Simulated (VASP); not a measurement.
# Ga2PN (R3m) in VASP: a series of runs

Aim: see how the results for Ga2PN move with the level of theory and the settings. Levels: PBE, PBEsol, LDA. Tasks: relaxation of cell and atoms.

Program: VASP 6.6.1. These are calculated values, not measurements. Logs are shortened: lines on timing, memory, paths and dates and some standing lists are left out, and cuts for length are marked.

**1. The structure**

Symmetry: R3m, No. 160, trigonal system. The conventional cell has a = 3.521 Å, b = 3.521 Å, c = 17.249 Å, α = 90.00°, β = 90.00°, γ = 120.00°. Ga (site symmetry 3m) is surrounded by 3 N at 2.16 Å and 1 P at 2.16 Å. Ga (site symmetry 3m) is surrounded by 1 N at 2.16 Å and 3 P at 2.16 Å. N (site symmetry 3m) has 4 Ga at 2.16 Å as nearest neighbours. P (site symmetry 3m) has 4 Ga at 2.16 Å as nearest neighbours.

The cell comes from a database or a generator and needn't be the stable form of this composition.

**2. Relaxation of cell and atoms, PBE**

File INCAR:

```
PREC = Accurate
ENCUT = 600
EDIFF = 1E-6
ISMEAR = 0
SIGMA = 0.02
LREAL = False
LASPH = True
NELM = 60
ALGO = Fast
ISIF = 3
LWAVE = False
LCHARG = False
GGA = PE
IBRION = 2
NSW = 40
EDIFFG = -0.01
```

File KPOINTS:

```
Automatic mesh
0
Gamma
  8 8 8
```

File POSCAR:

```
Ga2PN
1.0
    0.0000000000     -2.4896565500     -2.4896565500
   -2.4896565500      0.0000000000     -2.4896565500
    2.4896565500      2.4896565500     -4.9793131000
Ga N P
2 1 1
Direct
    0.5000000000      0.5000000000      0.5000000000
    0.0000000000      0.0000000000      0.0000000000
    0.8750000000      0.8750000000      0.3750000000
    0.3750000000      0.3750000000      0.8750000000
```

Potentials or basis: VASP PAW PBE potentials, release 64 (Ga_d, N, P).

Launch:

```sh
cat potpaw_PBE.64/Ga_d/POTCAR potpaw_PBE.64/N/POTCAR potpaw_PBE.64/P/POTCAR > POTCAR
mpirun -np 1 vasp_std > vasp.out
```

OUTCAR:

```text
PREC = Accurate
   ENCUT = 600
   EDIFF = 1E-6
   ISMEAR = 0
   LREAL = False
   LASPH = True
   NELM = 60
   ISIF = 3
   GGA = PE
   IBRION = 2
   NSW = 40
   EDIFFG = -0.01

 ion  position               nearest neighbor table
   1  0.500  0.500  0.500-   3 2.16   4 2.16   3 2.16   3 2.16
   2  0.000  0.000  0.000-   3 2.16   4 2.16   4 2.16   4 2.16
   3  0.875  0.875  0.375-   1 2.16   1 2.16   1 2.16   2 2.16
   4  0.375  0.375  0.875-   2 2.16   2 2.16   1 2.16   2 2.16

  LATTYP: Found a trigonal (rhomboedric) cell.
 ALAT       =     6.0983881823
 COS(alpha) =     0.8333333333

  Lattice vectors:

 A1 = (   2.4896565500,   4.9793131000,  -2.4896565500)
 A2 = (   4.9793131000,   2.4896565500,  -2.4896565500)
 A3 = (   2.4896565500,   2.4896565500,  -4.9793131000)

Analysis of symmetry for initial positions (statically):
=====================================================================
 Subroutine PRICEL returns:
 Original cell was already a primitive cell.

 Routine SETGRP: Setting up the symmetry group for a
 trigonal (rhombohedral) supercell.

 Subroutine GETGRP returns: Found  6 space group operations
 (whereof  6 operations were pure point group operations)
 out of a pool of 12 trial point group operations.

The static configuration has the point symmetry C_3v.

Analysis of symmetry for dynamics (positions and initial velocities):
=====================================================================
 Subroutine PRICEL returns:
 Original cell was already a primitive cell.

 Routine SETGRP: Setting up the symmetry group for a
 trigonal (rhombohedral) supercell.

 Subroutine GETGRP returns: Found  6 space group operations
 (whereof  6 operations were pure point group operations)
 out of a pool of 12 trial point group operations.

The dynamic configuration has the point symmetry C_3v.

 Subroutine INISYM returns: Found  6 space group operations
 (whereof  6 operations are pure point group operations),
 and found     1 'primitive' translations

----------------------------------------------------------------------------------------

                                     Primitive cell

  volume of cell :      61.7274

  direct lattice vectors                    reciprocal lattice vectors
     0.000000000 -2.489656550 -2.489656550     0.100415457 -0.301246371 -0.100415457
    -2.489656550  0.000000000 -2.489656550    -0.301246371  0.100415457 -0.100415457
     2.489656550  2.489656550 -4.979313100     0.100415457  0.100415457 -0.100415457

  length of vectors
     3.520906059  3.520906059  6.098388182     0.333040394  0.333040394  0.173924673

  position of ions in fractional coordinates (direct lattice)
     0.500000000  0.500000000  0.500000000
     0.000000000  0.000000000  0.000000000
     0.875000000  0.875000000  0.375000000
     0.375000000  0.375000000  0.875000000

  ion indices of the primitive-cell ions
   primitive index   ion index
                 1           1
                 2           2
                 3           3
                 4           4

----------------------------------------------------------------------------------------

 KPOINTS: Automatic mesh

Automatic generation of k-mesh.
 Grid dimensions read from file:
 generate k-points for:    8    8    8

 Generating k-lattice:

  Cartesian coordinates                     Fractional coordinates (reciprocal lattice)
     0.012551932 -0.037655796 -0.012551932     0.125000000  0.000000000 -0.000000000
    -0.037655796  0.012551932 -0.012551932     0.000000000  0.125000000 -0.000000000
     0.012551932  0.012551932 -0.012551932     0.000000000  0.000000000  0.125000000

  Length of vectors
     0.041630049  0.041630049  0.021740584

  Shift w.r.t. Gamma in fractional coordinates (k-lattice)
     0.000000000  0.000000000  0.000000000

 Subroutine IBZKPT returns following result:
 ===========================================

 Found     65 irreducible k-points:

 Following reciprocal coordinates:
            Coordinates               Weight
  0.000000  0.000000  0.000000      1.000000
  0.125000  0.000000  0.000000      6.000000
  0.250000  0.000000  0.000000      6.000000
  0.375000  0.000000  0.000000      6.000000
  0.500000  0.000000  0.000000      3.000000
  0.125000  0.125000 -0.000000      6.000000
[... 16 lines left out ...]
  0.250000  0.000000  0.125000      6.000000
  0.375000  0.000000  0.125000      6.000000
 [... further k-points ...]
   k-points           NKPTS =     65   k-points in BZ     NKDIM =     65   number of bands    NBANDS=     22
   number of dos      NEDOS =    301   number of ions     NIONS =      4
   total plane-waves  NPLWV =  39200
   dimension x,y,z NGX =    28 NGY =   28 NGZ =   50
   dimension x,y,z NGXF=    56 NGYF=   56 NGZF=  100
   ions per type =               2   1   1
   NGX,Y,Z   is equivalent  to a cutoff of  13.22, 13.22, 13.63 a.u.
   NGXF,Y,Z  is equivalent  to a cutoff of  26.44, 26.44, 27.26 a.u.
 SYSTEM =  unknown system
   PREC   = accura    normal or accurate (medium, high low for compatibility)
   ISTART =      0    job   : 0-new  1-cont  2-samecut
   ICHARG =      2    charge: 1-file 2-atom 10-const
   ISPIN  =      1    spin polarized calculation?
   LNONCOLLINEAR =      F non collinear calculations
   LSORBIT =      F    spin-orbit coupling
   LASPH  =      T    aspherical Exc in radial PAW
   ENCUT  =  600.0 eV  44.10 Ry    6.64 a.u.   7.03  7.03 12.18*2*pi/ulx,y,z
   NELM   =     60;   NELMIN=  2; NELMDL= -5     # of ELM steps
   EDIFF  = 0.1E-05   stopping-criterion for ELM
   LREAL  =      F    real-space projection
   EDIFFG = -.1E-01   stopping-criterion for IOM
   NSW    =     40    number of steps for IOM
   IBRION =      2    ionic relax: 0-MD 1-quasi-New 2-CG
   NFREE  =      1    steps in history (QN), initial steepest desc. (CG)
   ISIF   =      3    stress and relaxation
   ISYM   =      2    0-nonsym 1-usesym 2-fastsym
   POTIM  = 0.5000    time-step for ionic-motion
   TEBEG  =    0.0;   TEEND  =   0.0 temperature during run
   PSTRESS=    0.0 pullay stress
   NELECT =      36.0000    total number of electrons
   NUPDOWN=      -1.0000    fix difference up-down
   EMIN   =  10.00;   EMAX   =-10.00  energy-range for DOS
   EFERMI =   0.00;   METHOD = LEGACY
   ISMEAR =     0;   SIGMA  =   0.02  broadening in eV -4-tet -1-fermi 0-gaus
   EFERMI_NEDOS =   21; number of points for ismear=-14 and -15
   IALGO  =     68    algorithm
   IMIX   =      4    mixing-type and parameters
     AMIX     =   0.40;   BMIX     =  1.00
     AMIX_MAG =   1.60;   BMIX_MAG =  1.00
  volume/ion in A,a.u.               =      15.43       104.14
  Fermi-wavevector in a.u.,A,eV,Ry     =   1.367780  2.584729 25.454078  1.870822
  Thomas-Fermi vector in A             =   2.493802
   LORBIT       =      0    0 simple, 1 ext, 2 COOP (PROOUT), +10 PAW based schemes
   GGA     = PE    functional components
   LHFCALC =     F    Hartree Fock is set to
   AEXX    =    0.0000 exact exchange contribution
   IVDW    =     0    specifies the selected vdW correction
   LEPSILON=     F    determine dielectric tensor
   LRPA    =     F    only Hartree local field effects (RPA)
 conjugate gradient relaxation of ions
 non-spin polarized calculation
 RMM-DIIS sequential band-by-band and
 Gauss-broadening in eV      SIGMA  =   0.02
  energy-cutoff  :      600.00
  volume of cell :       61.73
 maximum number of plane-waves:      2090
   NGX = 15   NGY = 15   NGZ = 25

--------------------------------------- Ionic step        1  -------------------------------------------

 number of electron      36.0000009 magnetization

 Free energy of the ion-electron system (eV)
  ---------------------------------------------------
  ext. energy  EPLUGINS =         0.00000000
  ---------------------------------------------------
  free energy    TOTEN  =       -19.42807381 eV

  energy without entropy =      -19.42807381  energy(sigma->0) =      -19.42807381

------------------------ aborting loop because EDIFF is reached ----------------------------------------

  FORCE on cell =-STRESS in cart. coord.  units (eV):
  Direction    XX          YY          ZZ          XY          YZ          ZX
  --------------------------------------------------------------------------------------
  -------------------------------------------------------------------------------------
  Total        3.6405096      3.6405096      3.6405096     -0.2143022      0.2143022      0.2143022
  in kB       94.4918711     94.4918711     94.4918711     -5.5623570      5.5623570      5.5623570
  external PRESSURE =      94.4918711 kB  Pullay stress =       0.0000000 kB
[... 95 lines left out ...]
  FREE ENERGIE OF THE ION-ELECTRON SYSTEM (eV)
  ---------------------------------------------------
  free  energy   TOTEN  =       -20.1264938630 eV

  energy  without entropy=      -20.1263998244  energy(sigma->0) =      -20.12644684

[... ionic steps 4 to 10 ...]

--------------------------------------- Ionic step       11  -------------------------------------------

 number of electron      35.9999999 magnetization

------------------------ aborting loop because EDIFF is reached ----------------------------------------

  FORCE on cell =-STRESS in cart. coord.  units (eV):
  Direction    XX          YY          ZZ          XY          YZ          ZX
  --------------------------------------------------------------------------------------
  -------------------------------------------------------------------------------------
  Total        0.0283640      0.0283640      0.0283640      0.0271072     -0.0271072     -0.0271072
  in kB        0.7038422      0.7038422      0.7038422      0.6726565     -0.6726565     -0.6726565
  external PRESSURE =       0.7038422 kB  Pullay stress =       0.0000000 kB
[... 61 lines left out ...]
  energy  without entropy=      -20.2369639190  energy(sigma->0) =      -20.23710333

--------------------------------------- Ionic step       13  -------------------------------------------

 number of electron      36.0000000 magnetization

 Free energy of the ion-electron system (eV)
  ---------------------------------------------------
  ext. energy  EPLUGINS =         0.00000000
  ---------------------------------------------------
  free energy    TOTEN  =       -20.23731519 eV

  energy without entropy =      -20.23706134  energy(sigma->0) =      -20.23718826

 E-fermi :   5.5480     XC(G=0): -10.4545

 val. band max:        5.5359410364   @ k =   0.1250   0.1250  -0.0000
 cond. band min:       5.5574910363   @ k =   0.1250   0.0000   0.0000
 fundamental gap:      0.0215500000
 Fermi energy:         5.5480164584

 k-point     1 :       0.0000    0.0000    0.0000
  band No.  band energies     occupation
      1     -10.5128      2.00000
      2      -9.7450      2.00000
      3      -9.7450      2.00000
      4      -9.6835      2.00000
      5      -9.6676      2.00000
      6      -9.6676      2.00000
[... 574 lines left out ...]
      6      -9.3958      2.00000
[... 14 lines left out ...]
     21       9.2615      0.00000
     22      10.6645      0.00000

 [... further k-points ...]
[... 5 lines left out ...]
  --------------------------------------------------------------------------------------
  -------------------------------------------------------------------------------------
  Total       -0.0065908     -0.0065908     -0.0065908      0.0014563     -0.0014563     -0.0014563
  in kB       -0.1633511     -0.1633511     -0.1633511      0.0360948     -0.0360948     -0.0360948
  external PRESSURE =      -0.1633511 kB  Pullay stress =       0.0000000 kB
[... 19 lines left out ...]
  FREE ENERGIE OF THE ION-ELECTRON SYSTEM (eV)
  ---------------------------------------------------
  free  energy   TOTEN  =       -20.2373151883 eV

  energy  without entropy=      -20.2370613393  energy(sigma->0) =      -20.23718826

 reached required accuracy - stopping structural energy minimisation
```

Run time: 12 min. Hardware: 1 thread of Intel Xeon Platinum 8488C (Sapphire Rapids), shared host; peak memory 0.27 GiB.

What came out:

```
Free energy                            : -20.2373 eV
Relaxed volume                         : 16.16 Å³/atom
Relaxed cell                           : a = 3.560 Å, b = 3.560 Å, c = 6.237 Å, α = 73.42°, β = 73.42°, γ = 60.00°
Space group after relaxing (to 0.05 Å) : R3m (No. 160)
Energy gained by relaxing              : 202.3 meV/atom
Ionic steps                            : 13
Pressure after relaxing                : 0.0 GPa
Largest force after relaxing           : 0.008 eV/Å
Band gap on the k mesh                 : none (metal or under the smearing width)
```

Forces on the atoms (eV/Å):
```
Ga   0.002  0.002 -0.002
Ga  -0.004 -0.004  0.004
N    0.005  0.005 -0.005
P   -0.003 -0.003  0.003
```

Step by step:
| step | energy change (eV) | largest force (eV/Å) | pressure (GPa) | volume (Å³) |
| --- | --- | --- | --- | --- |
| 1 | 0.0000 | 3.9005 | 9.45 | 61.73 |
| 2 | -0.6636 | 0.4789 | -6.73 | 70.22 |
| 3 | -0.6984 | 1.0790 | -4.66 | 68.47 |
| 4 | -0.7933 | 0.3550 | 0.24 | 64.85 |
| 5 | -0.7956 | 0.2179 | -0.30 | 65.31 |
| 6 | -0.7955 | 0.2204 | -1.05 | 65.38 |
| 7 | -0.8055 | 0.2177 | 0.42 | 64.48 |
| 8 | -0.8055 | 0.2217 | 0.51 | 64.46 |
| 9 | -0.8088 | 0.0910 | -0.02 | 64.65 |
| 10 | -0.8088 | 0.0738 | -0.14 | 64.67 |
| 11 | -0.8092 | 0.0184 | 0.07 | 64.57 |
| 12 | -0.8092 | 0.0212 | 0.12 | 64.57 |
| 13 | -0.8092 | 0.0078 | -0.02 | 64.64 |

Final structure:
```
Ga N P
1.0
     0.00000   -2.51756   -2.51756
    -2.51756    0.00000   -2.51756
     2.56057    2.56057   -5.07812
Ga N P
2 1 1
Direct
  0.51048 0.51048 0.46856
  0.98750 0.98750 0.03750
  0.87582 0.87582 0.37254
  0.37620 0.37620 0.87140
```

**3. Relaxation of cell and atoms, PBEsol**

File INCAR:

```
SYSTEM = Ga2PN
ALGO = Normal ; EDIFF = 1E-6
EDIFFG = -0.02 ; ENCUT = 600
GGA = PS ; IBRION = 2
ISIF = 3 ; ISMEAR = 0
LASPH = .True. ; LCHARG = .False.
LREAL = .False. ; LWAVE = .False.
NELM = 80 ; NSW = 60
PREC = Accurate ; SIGMA = 0.02
```

File KPOINTS:

```
k-points
0
Gamma
  3 3 3
  0 0 0
```

POSCAR is that of step 2.

Potentials or basis: VASP PAW PBE potentials, release 64 (Ga_d, N, P).

Launch:

```sh
cat potpaw_PBE.64/Ga_d/POTCAR potpaw_PBE.64/N/POTCAR potpaw_PBE.64/P/POTCAR > POTCAR
mpirun -np 1 vasp_std > vasp.out
```

Wall time 63 s (1 thread of Intel Xeon Platinum 8488C (Sapphire Rapids), shared host); peak memory 0.19 GiB.

Results (log left out):

```
Free energy                            : -21.5279 eV
Relaxed volume                         : 15.74 Å³/atom
Relaxed cell                           : a = 3.547 Å, b = 3.547 Å, c = 6.129 Å, α = 73.18°, β = 73.18°, γ = 60.00°
Space group after relaxing (to 0.05 Å) : R3m (No. 160)
Energy gained by relaxing              : 209.7 meV/atom
Ionic steps                            : 10
Pressure after relaxing                : 0.1 GPa
Largest force after relaxing           : 0.013 eV/Å
Band gap on the k mesh                 : none (metal or under the smearing width)
```

Forces on the atoms (eV/Å):
```
Ga   0.006  0.006 -0.006
Ga  -0.002 -0.002  0.002
N   -0.007 -0.007  0.007
P    0.003  0.003 -0.003
```

Step by step:
```
step  energy change (eV)  largest force (eV/Å)  pressure (GPa)  volume (Å³)
   1              0.0000                3.8218            6.04        61.73
   2             -0.7361                0.7212           -5.72        67.06
   3             -0.7372                0.8641           -5.36        66.84
   4             -0.8001                0.8303            1.96        62.38
   5             -0.8202                0.3366           -0.66        63.75
   6             -0.8356                0.2385            0.37        62.86
   7             -0.8356                0.2381            0.37        62.85
   8             -0.8385                0.0551           -0.10        62.99
   9             -0.8385                0.0545           -0.05        63.00
  10             -0.8387                0.0130            0.06        62.96
```

Final structure:
```
Ga N P
1.0
     0.00000   -2.50840   -2.50840
    -2.50840    0.00000   -2.50840
     2.49928    2.49928   -5.00768
Ga N P
2 1 1
Cartesian
  -0.1176 -0.1176 -4.8992
  -2.3809 -2.3809 -5.1443
  -1.2610 -1.2610 -6.2642
  1.2350 1.2350 -6.2518
```

Levels at points of the mesh, in eV from the Fermi level:
| k point | band 16 | band 17 | band 18 | band 19 | band 20 | band 21 |
| --- | --- | --- | --- | --- | --- | --- |
| (0.00, 0.00, 0.00) | -1.45 | -1.08 | 0.00 | 0.00 | 3.61 | 4.79 |

Caveat: the k mesh is coarse (spacing up to 0.70 Å⁻¹), so the values aren't converged; the PAW data sets were made with another functional, which shifts forces and pressure a little.

**4. Relaxation of cell and atoms, LDA**

File INCAR:

```
SYSTEM = Ga2PN
  PREC = Accurate
  ENCUT = 300
  EDIFF = 1E-6
  ISMEAR = 0
  SIGMA = 0.02
  LREAL = .False.
  LASPH = .True.
  NELM = 60
  ALGO = Normal
  ISIF = 3
  LWAVE = .False.
  LCHARG = .False.
  IBRION = 2
  NSW = 40
  EDIFFG = -0.01
```

File KPOINTS:

```
Automatic mesh
0
Gamma
  4 4 4
  0 0 0
```

POSCAR is that of step 3.

Potentials or basis: VASP PAW LDA potentials, release 64 (Ga_d, N, P).

Launch:

```sh
cat potpaw_LDA.64/Ga_d/POTCAR potpaw_LDA.64/N/POTCAR potpaw_LDA.64/P/POTCAR > POTCAR
mpirun -np 1 vasp_std > vasp.out
```

Wall time 28 s (1 thread of Intel Xeon 6975P-C (Granite Rapids), shared host); peak memory 0.13 GiB.

The run converged, but a check on its numbers failed (symmetry, net force, bounds or a known fault of this set-up), so they aren't taken as properties of the crystal.

Caveat: the k mesh is coarse (spacing up to 0.52 Å⁻¹), so the values aren't converged; the cutoff lies under the usual one of these potentials, so the numbers hold a large basis-set error.
